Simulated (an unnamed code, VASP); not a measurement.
# AlAs: VASP beside the unnamed code, part 3 of 3

Wanted: the spread between two codes on one cell, functional and k mesh. The cell is taken from a series of runs on this material, whose earlier steps may have relaxed, scaled, displaced or heated it; both programs get it as it stands.

VASP 6.6.1 and the unnamed code.

So far: VASP: zone-centre phonons, PBEsol, pair 1; the unnamed code: zone-centre phonons, PBEsol, pair 1; Differences; the unnamed code: zone-centre phonons, PBEsol, pair 2; VASP: zone-centre phonons, PBEsol, pair 2; Side by side.

### 8. VASP: zone-centre phonons, PBEsol, pair 3

Level of this step: PBEsol; plane waves and PAW (Al, As) (VASP).

Second derivatives magnify differences that forces hide, and they need a tight electronic threshold.

Contents of INCAR:

```
SYSTEM = AlAs
PREC = Accurate
ENCUT = 500
EDIFF = 1E-08
NELM = 120
ISMEAR = 0
SIGMA = 0.01
LREAL = .FALSE.
ALGO = Normal
GGA = PS
NBANDS = 10
LORBIT = 11
LWAVE = .FALSE.
LCHARG = .FALSE.
ISIF = 2
IBRION = 8
LASPH = .TRUE.
GGA_COMPAT = .FALSE.
EFERMI = MIDGAP
NELMDL = -8
KPAR = 2
```

Contents of POSCAR:

```
AlAs
1.0
    4.0264185226      0.0000000000      0.0000000000
   -2.0132092613      3.3823713050      0.0000000000
    0.0000000000      0.0000000000     24.7000000000
Al As
1 1
Direct
    0.3313839455      0.6627678910      0.4150664358
    0.6686160545      0.3372321090      0.3946501634
```

Contents of KPOINTS:

```
Automatic mesh
0
Gamma
9 9 1
0 0 0
```

The projector-augmented-wave data sets are Al and As (PBE family, release 64).

Run with:

```bash
mpirun -np 2 vasp_std
```

Numbers of over 12 decimals in the logs are rounded to 6 here.

Log:

```text
[... set-up lines as in an earlier step ...]
 entering main loop
       N       E                     dE             d eps       ncg     rms          rms(c)
DAV:   1     0.443185702633E+02    0.44319E+02   -0.20325E+03   500   0.462E+02
DAV:   2    -0.453131829848E+01   -0.48850E+02   -0.43930E+02   720   0.782E+01
DAV:   3    -0.936288743053E+01   -0.48316E+01   -0.48242E+01   708   0.324E+01
DAV:   4    -0.946130523925E+01   -0.98418E-01   -0.98403E-01   760   0.559E+00
[...]
DAV:  27    -0.888605945558E+01   -0.31949E-07    0.14916E-11   730   0.414E-05    0.822E-06
DAV:  28    -0.888605947147E+01   -0.15889E-07   -0.16985E-11   640   0.380E-05    0.828E-06
DAV:  29    -0.888605947756E+01   -0.60915E-08    0.21841E-10   692   0.189E-05
   1 F= -.88860595E+01 E0= -.88860595E+01  d E =0.000000E+00
 Linear response reoptimize wavefunctions to high precision
DAV:   1    -0.888605947929E+01   -0.17348E-08    0.27071E-10   594   0.972E-06
DAV:   2    -0.888605947932E+01   -0.29218E-10    0.28047E-10   844   0.147E-06
 Linear response DOF=           6
 Linear response progress:
[...]
RMM:  10    -0.457588532051E-01   -0.20060E-06   -0.13600E-10   989   0.665E-05    0.153E-05
RMM:  11    -0.457588184195E-01    0.34786E-07   -0.19540E-10   987   0.311E-05    0.762E-06
RMM:  12    -0.457588260604E-01   -0.76408E-08   -0.83814E-10  1022   0.340E-05    0.564E-06
 first order change of Fermi-energy  -0.10625E+00
 force on displaced ion       2 direction 2 :  -0.000 -13.303   0.131
 Linear response progress:
  Degree of freedom:   6/  6
       N       E                     dE             d eps       ncg     rms          rms(c)
RMM:   1    -0.644572027555E-01   -0.64457E-01    0.81170E-02  1008   0.108E+00
RMM:   2    -0.645569202583E-01   -0.99718E-04   -0.80947E-04   840   0.175E-01    0.524E-02
RMM:   3    -0.645527143070E-01    0.42060E-05   -0.17495E-04   976   0.546E-02    0.271E-02
RMM:   4    -0.645991035892E-01   -0.46389E-04   -0.54590E-05   992   0.295E-02    0.987E-03
[...]
RMM:  12    -0.645835348536E-01   -0.50339E-07   -0.60192E-09  1059   0.183E-04    0.264E-05
RMM:  13    -0.645835926678E-01   -0.57814E-07   -0.63237E-09  1072   0.176E-04    0.125E-05
RMM:  14    -0.645836003990E-01   -0.77312E-08   -0.16545E-10  1050   0.343E-05    0.857E-06
 first order change of Fermi-energy  -0.81997E-01
 force on displaced ion       2 direction 3 :   0.000   0.132  -1.690
 Linear response finished
```

Parts of OUTCAR (step 8):

```text
  Total        0.6371816      1.4693742      0.0068283      0.0000000     -0.0013482      0.0000000
  in kB        3.0348459      6.9985141      0.0325226      0.0000000     -0.0064215      0.0000000
  external PRESSURE =       3.3552942 kB  Pullay stress =       0.0000000 kB

 POSITION                                       TOTAL-FORCE (eV/Angst)
 -----------------------------------------------------------------------------------
      0.00000      2.24173     10.25214        -0.000000     -0.002700      0.020967
      2.01321      1.14064      9.74786         0.000000      0.002700     -0.020967
 -----------------------------------------------------------------------------------
    total drift:                               -0.000000      0.000004     -0.000035

[... 1 part as in an earlier step ...]

[... 1 further part left out ...]
```

### 9. The unnamed code: zone-centre phonons, PBEsol, pair 3

The same cell, functional and mesh now go to the unnamed code, which takes its cutoff from its data sets.

The cell is taken from a series of runs on this material, whose earlier steps may have relaxed, scaled, displaced or heated it; both programs get it as it stands.

Contents of input.yaml:

```yaml
crystal:
  lattice:
    - [4.0264185226, 0.0, 0.0]
    - [-2.0132092613, 3.382371305, 0.0]
    - [0.0, 0.0, 24.7]
  atoms:
    - { symbol: Al, position: [0.3313839455, 0.662767891, 0.4150664358] }
    - { symbol: As, position: [0.6686160545, 0.337232109, 0.3946501634] }
  periodic: [true, true, false]
kpoints:
  mp_grid: { grid: [9, 9, 1] }
hamiltonian:
  xc: pbesol
  pseudopotentials: { kind: paw, paw: { folder: soft_1 }, xc_functional: pbe }
scf:
  occupations: { method: fixed }
output:
  eigenvalues: true
phonons:
  method: dfpt
```

Run with:

```bash
dft run input.yaml --threads 4 --pin off --max-ram 16384MiB --backend cpu --events-out ev --progress --plain --runs-dir out
```

Log:

```text
[...]
Crystal: 2 atoms, lattice volume = 336.385 Å³
Basis set: ecut = 420 eV, 6627 PW (Γ), exchange–correlation on 54×54×360 points (8 copies of the dense FFT grid, shifted against one another)
Bands: 13, of which v1, the nominal top of the filled ones, is band 9 counted from 1 (8 counted from 0)
Symmetry: 2 space group operations
k-points: 25 of 81 (time reversal used)
[...]
k-point 2: bands = [... 5 lower, -15.8108, -8.0881, -6.7710, -6.3493, -2.4212, -1.4927 (-1.4927°), 0.1869, 0.4707]
  k-point 24: bands = [... 5 lower, -15.2317, -9.6530, -7.5738, -5.9866, -2.4347, 0.0039 (0.0039°), 0.1318, 0.9998]
  ° read free of the cell's end (the report's vacuum.weakly_bound_levels)
[...]
ASR residual: 1.365e-4 → 0.000e0 eV/Å²; symmetrization residual: 3.545e-6 eV/Å²
  ASR residual per site (eV/Å²): 3.75e-5 1.36e-4
  Γ frequencies (cm⁻¹): 0.00 0.00 0.00 154.07 424.17 424.23
[...]
[key lines of the parts left out:]
SCF converged after 10 iterations
Free energy (F): -5337.274273 eV
Fermi energy:    -5.250727 eV
```

Wall time 23 s (4 threads of Arm Neoverse V1, shared host); peak memory 0.88 GiB.

### 10. Side by side

What differs besides the data sets and the points named for the pairs above, as far as they apply: the data sets hold 18 valence electrons in the unnamed code (on its PAW soft_1 files) and 8 in VASP. Total energies have different zeros and are not compared.

The two programs side by side:

| quantity | unnamed code | VASP | difference |
| --- | --- | --- | --- |
| optical mode 1 (cm⁻¹) | 154.1 | 152.3 | +1.19 % |
| optical mode 2 to 3 (cm⁻¹) | 424.2 | 427.0 | -0.67 % |

Modes are paired by rising frequency, not by their patterns, so a pair may set unlike modes beside each other; they are those without the splitting of longitudinal modes. Where the cell holds vacuum, a pressure given here is an average over it and none of the material.

### 11. Outcome

| Property | Result |
| --- | --- |
| r.m.s. difference of the optical zone-centre modes, each program's sorted by frequency (zone-centre phonons, PBEsol, pair 1) | 2.6 cm⁻¹ |
| difference in optical mode 1 (zone-centre phonons, PBEsol, pair 1) | +1.1 % |
| r.m.s. difference of the optical zone-centre modes, each program's sorted by frequency (zone-centre phonons, PBEsol, pair 2) | 2.6 cm⁻¹ |
| difference in optical mode 1 (zone-centre phonons, PBEsol, pair 2) | +1.2 % |
| r.m.s. difference of the optical zone-centre modes, each program's sorted by frequency (zone-centre phonons, PBEsol, pair 3) | 2.6 cm⁻¹ |
| difference in optical mode 1 (zone-centre phonons, PBEsol, pair 3) | +1.2 % |

In words: The r.m.s. difference of the optical zone-centre modes, each program's sorted by frequency is 2.6 cm⁻¹ (zone-centre phonons, PBEsol, pair 1). The data sets hold unlike numbers of valence electrons (18 in the unnamed code and 8 in VASP), so part of the differences may come from the potentials. Among the rows given in per cent, the largest difference of the zone-centre phonons, PBEsol, pair 1 pair is in optical mode 1, +1.1 %. Among the rows given in per cent, the largest difference of the zone-centre phonons, PBEsol, pair 2 pair is in optical mode 1, +1.2 %. Among the rows given in per cent, the largest difference of the zone-centre phonons, PBEsol, pair 3 pair is in optical mode 1, +1.2 %. 2 further pairs of this series are not shown here. How closely two codes agree says nothing of how well the functional describes the real material.

[Lines on the potential files, build, host, timing and source positions are cut from VASP's logs without a mark.]

[Logs are printed without paths, hosts, clocks, repeated set-up lines and the standing remarks that a program may print on its own settings, such as how far it seeks lower states.]

[Hosts, paths, dates, database ids (printed as entryN), source tags and the programs' standing remarks are cut or masked in the printed files.]

[VASP runs that did not converge can be left out without a line of their own.]
